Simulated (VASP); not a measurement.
The cell holds one Ni3Si (L1_2) (100) slab, with vacuum along c, ions free to move until forces fall under 0.03 eV/Å, no reconstruction beyond this cell, dipole correction on.

```yaml
crystal:
  lattice:
    - [3.50585, 0.00000, 0.00000]
    - [0.00000, 3.50585, 0.00000]
    - [0.00000, 0.00000, 29.00562]
  atoms:
    - { symbol: Si, position: [0.00000, 0.00000, 0.29323] }
    - { symbol: Si, position: [0.00000, 0.00000, 0.41134] }
    - { symbol: Si, position: [0.00000, 0.00000, 0.53187] }
    - { symbol: Si, position: [0.00000, 0.00000, 0.65322] }
    - { symbol: Ni, position: [0.50000, 0.50000, 0.28564] }
    - { symbol: Ni, position: [0.00000, 0.50000, 0.34798] }
    - { symbol: Ni, position: [0.50000, 0.00000, 0.34798] }
    - { symbol: Ni, position: [0.50000, 0.50000, 0.40808] }
    - { symbol: Ni, position: [0.00000, 0.50000, 0.46947] }
    - { symbol: Ni, position: [0.50000, 0.00000, 0.46947] }
    - { symbol: Ni, position: [0.50000, 0.50000, 0.52988] }
    - { symbol: Ni, position: [0.00000, 0.50000, 0.59109] }
    - { symbol: Ni, position: [0.50000, 0.00000, 0.59109] }
    - { symbol: Ni, position: [0.50000, 0.50000, 0.65110] }
    - { symbol: Ni, position: [0.00000, 0.50000, 0.70928] }
    - { symbol: Ni, position: [0.50000, 0.00000, 0.70928] }
```

All values below come from PBE GGA, VASP's PBE PAW potentials (set 64) (plane waves; VASP). Numerical set-up: 400 eV cut-off, 8×8×1 Γ-centred mesh, first-order Methfessel-Paxton smearing of 0.10 eV, potentials Si Ni.

Slab and bulk use different k-meshes, so the surface energy is good to a few per cent at best.

Question: Predict its surface energy (mean of the two faces), work function, band gap (on the k-mesh).

Answer: 
```yaml
surface energy (mean of the two faces): 147 meV/Å²
work_function: 4.91 eV at the top face and 4.31 eV at the bottom face
band gap (on the k-mesh): none (metal, semimetal or under 0.01 eV)
```

The cell is a thin slab with vacuum, built from Ni3Si (L1_2): (100) face. The run is not spin-polarised, so no magnetic state was tried.
